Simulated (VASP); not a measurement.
# Ag(110), as cut: electronic structure, part 3 of 3

Wanted: what it costs to take an electron out of Ag(110), held as cut.

VASP 6.6.1; PBE; plane waves and PAW (Ag).

So far. Step 5 (The slab in a field, field 0.1): Energy at zero smearing: -17.75006 eV.

## (6) Side by side

Times are for 2 MPI ranks of AMD EPYC 9R45, shared host. Results by setting:

| no. | field | pressure (GPa) | time | memory (GiB) |
| --- | --- | --- | --- | --- |
| 1 | -0.05 | 0.5142 | 1.9 min | 0.74 |
| 2 | 0.05 | 0.5142 | 1.9 min | 0.73 |
| 3 | 0.1 | 0.5145 | 1.9 min | 0.73 |

The planar average of the electrostatic potential (-0.05) oscillates, so the rows of the table below give means over windows of 1.45 Å about each position, cut where the curve ends. Its maxima inside the range that stand out by 2 % of the span (Å: eV): 9.7: -6.38, 11.1: -6.58, 12.6: -6.58, 14.1: -6.58, 15.6: -6.59, 17.0: -6.38. Its minima: 9.0: -9.76, 10.4: -10.3, 11.9: -10.3, 13.3: -10.3, 14.8: -10.3, 16.2: -10.3, 17.7: -9.76.

The runs together. Planar average of the electrostatic potential against height; means over each step:

| height (Å) | -0.05 (eV) | 0.05 (eV) | 0.1 (eV) |
| --- | --- | --- | --- |
| 0.72 | 3.83 | 4.43 | 4.73 |
| 2.17 | 3.86 | 4.40 | 4.67 |
| 3.62 | 3.93 | 4.32 | 4.52 |
| 5.07 | 4.00 | 4.25 | 4.38 |
| 6.52 | 3.99 | 4.10 | 4.16 |
| 7.97 | 0.381 | 0.395 | 0.402 |
| 9.42 | -8.07 | -8.07 | -8.07 |
| 10.87 | -8.41 | -8.41 | -8.41 |
| 12.32 | -8.43 | -8.43 | -8.43 |
| 13.77 | -8.43 | -8.43 | -8.43 |
| 15.22 | -8.43 | -8.43 | -8.43 |
| 16.67 | -8.30 | -8.30 | -8.30 |
| 18.12 | -4.63 | -4.63 | -4.63 |
| 19.57 | 3.81 | 3.75 | 3.72 |
| 21.02 | 4.21 | 4.02 | 3.92 |
| 22.47 | 4.29 | 3.96 | 3.79 |
| 23.92 | 4.37 | 3.89 | 3.65 |
| 25.37 | 4.44 | 3.81 | 3.50 |

## (7) Derived quantities

This step: slab, PBE; plane waves and PAW (VASP 6.6.1).

Derived from the runs above.

Numbers from this step:

```
polarisability per area of the slab or monolayer : 0.9178 Å
```

VASP counts both for electrons: a positive EFIELD is a field along -c, and a positive dipole, in electrons times A, points along -c. Field, by row:

| EFIELD (eV/Å) | dipole along z (e Å) | energy change (eV) |
| --- | --- | --- |
| -0.05 | -0.03769 | -9.42e-4 |
| 0 | 0 | 0 |
| 0.05 | 0.03769 | -9.42e-4 |
| 0.1 | 0.0754 | -0.00377 |

The polarisability is the slope of the dipole against the field, as a volume for each unit of area.

## (8) Slab, bad settings

This step: PBE; plane waves and PAW (Ag) (VASP 6.6.1).

As a lesson, the run is repeated with a fault in its input.

Input file INCAR:

```
SYSTEM = Ag
PREC = Normal
ENCUT = 300
EDIFF = 1E-06
NELM = 56
ISMEAR = -1
SIGMA = 0.1
LREAL = .FALSE.
ALGO = Fast
GGA = PE
NBANDS = 47
LORBIT = 11
LWAVE = .FALSE.
LCHARG = .FALSE.
KPAR = 2
IDIPOL = 3
LDIPOL = .TRUE.
DIPOL = 0.5 0.5 0.5
LVHAR = .TRUE.
LVACPOTAV = .TRUE.
ICHARG = 12
```

Input file POSCAR:

```
Ag
1.0
    4.0900000000      0.0000000000      0.0000000000
    0.0000000000      2.8920667351      0.0000000000
    0.0000000000      0.0000000000     26.6762002052
Ag
7
Direct
    0.0000000000      0.0000000000      0.3373793843
    0.5000000000      0.5000000000      0.3915862562
    0.0000000000      0.0000000000      0.4457931281
    0.5000000000      0.5000000000      0.5000000000
    0.0000000000      0.0000000000      0.5542068719
    0.5000000000      0.5000000000      0.6084137438
    0.0000000000      0.0000000000      0.6626206157
```

Input file KPOINTS:

```
Automatic mesh
0
Gamma
12 18 1
0 0 0
```

Potentials, in the order of the species: Ag (PBE family, release 64).

On the command line:

```console
> mpirun -np 2 vasp_std
```

Output:

```text
[banner, memory and clock lines left out]
running    2 mpi-ranks, on    1 nodes
 distrk:  each k-point on    1 cores,    2 groups
 distr:  one band on    1 cores,    1 groups

 POSCAR found type information on POSCAR Ag
 POSCAR found :  1 types and       7 ions
 LDA part: xc-table for (Slater+PW92), standard interpolation
 WARNING: stress and forces are not correct
 POSCAR, INCAR and KPOINTS ok, starting setup
 FFT: planning ... GRIDC
 FFT: planning ... GRID_SOFT
 FFT: planning ... GRID
 WAVECAR not read
 entering main loop
       N       E                     dE             d eps       ncg     rms          rms(c)
DAV:   1     0.369333604036E+03    0.36933E+03   -0.26918E+04  6964   0.912E+02
DAV:   2    -0.627408079303E+01   -0.37561E+03   -0.35362E+03  7576   0.243E+02
DAV:   3    -0.191184888067E+02   -0.12844E+02   -0.12601E+02  7395   0.457E+01
DAV:   4    -0.192922035504E+02   -0.17371E+00   -0.17360E+00  7802   0.538E+00
DAV:   5    -0.192953848850E+02   -0.31813E-02   -0.31812E-02  7682   0.706E-01
RMM:   6    -0.192954758780E+02   -0.90993E-04   -0.90993E-04  6527   0.130E-01
RMM:   7    -0.192955054816E+02   -0.29604E-04   -0.29554E-04  8594   0.588E-02
RMM:   8    -0.192955083780E+02   -0.28964E-05   -0.28853E-05  6059   0.154E-02
RMM:   9    -0.192955086116E+02   -0.23365E-06   -0.22924E-06  4089   0.416E-03
 [... a notice as in an earlier step ...]

   1 F= -.19295509E+02 E0= -.19260299E+02  d E =-.704186E-01
```

Run time: 48 s. Hardware: 2 MPI ranks of AMD EPYC 9R45, shared host; peak memory 0.71 GiB.

Parts of OUTCAR (step 8):

```text
   NELECT =      77.0000    total number of electrons

 E-fermi :   0.5164

 k-point     1 :       0.0000    0.0000    0.0000
  band No.  band energies     occupation
    ...
     35      -1.9181      2.00000
     36      -1.8339      2.00000
     37      -1.8299      2.00000
     38      -1.6989      2.00000
     39      -0.6070      1.99997
     40       1.1023      0.00569
     41       2.4869      0.00000
     42       2.9551      0.00000
     43       4.2585      0.00000
     44       4.5175      0.00000
    ...

  Total      -79.0815916    -77.2356661    -73.0959617      0.0000000      0.0000000      0.0000000
  in kB     -401.5414634   -392.1686672   -371.1490731      0.0000000      0.0000000      0.0000000
  external PRESSURE =    -388.2864012 kB  Pullay stress =       0.0000000 kB

 POSITION                                       TOTAL-FORCE (eV/Angst)
 -----------------------------------------------------------------------------------
      0.00000      0.00000      9.00000        -0.000000      0.000000      0.085897
      2.04500      1.44603     10.44603         0.000000      0.000000     -0.295084
      0.00000      0.00000     11.89207        -0.000000      0.000000     -0.075874
      2.04500      1.44603     13.33810         0.000000      0.000000      0.000000
      0.00000      0.00000     14.78413         0.000000      0.000000      0.075874
      2.04500      1.44603     16.23017         0.000000      0.000000      0.295084
      0.00000      0.00000     17.67620        -0.000000     -0.000000     -0.085897
 -----------------------------------------------------------------------------------
    total drift:                                0.000000      0.000000     -0.000000

  FREE ENERGIE OF THE ION-ELECTRON SYSTEM (eV)
  ---------------------------------------------------
  free  energy   TOTEN  =       -19.2955086116 eV

  energy  without entropy=      -19.2250900363  energy(sigma->0) =      -19.26029932

 vacuum level on the upper side and lower side of the slab         5.130         5.130

[... 9 parts as in an earlier step ...]

[... 9 further parts left out ...]
```

The fault in the input: density file missing or never updated. The run ended without an error; the comparison shows what it cost.

Against the run that it repeats, NBANDS also differs.

The two runs compared:

| quantity | this run | the run it repeats | difference |
| --- | --- | --- | --- |
| energy at zero smearing (eV) | -19.260 | -17.746 | -1.51 |
| free energy (TOTEN) (eV) | -19.296 | -17.780 | -1.52 |
| Fermi energy (eV) | 0.5164 | 0.6438 | -0.127 |
| electronic cycles | 9 | 22 | -13 |

The two runs differ clearly in the energy at zero smearing: -19.3 eV against -17.7 eV.

The total energy moves by -216.3 meV an atom.

## (9) Outcome

```
work function of the clean slab                  : 4.12 eV
polarisability per area of the slab or monolayer : 0.918 Å
```

What this shows: The work function is 4.12 eV at both faces. No atom was relaxed. The cell in the plane was kept as given and was not relaxed here.

[Lines on the potential files, build, host, timing and source positions are cut from VASP's logs without a mark.]

[Logs are printed without paths, hosts, clocks, repeated set-up lines and the standing remarks that a program may print on its own settings, such as how far it seeks lower states.]

[Hosts, paths, dates, database ids (printed as entryN), source tags and the programs' standing remarks are cut or masked in the printed files.]

[Runs that stopped without an error message from VASP are left out.]

[In band tables of VASP the shares of atoms and orbitals are scaled to a sum of 1 inside the atoms' spheres.]
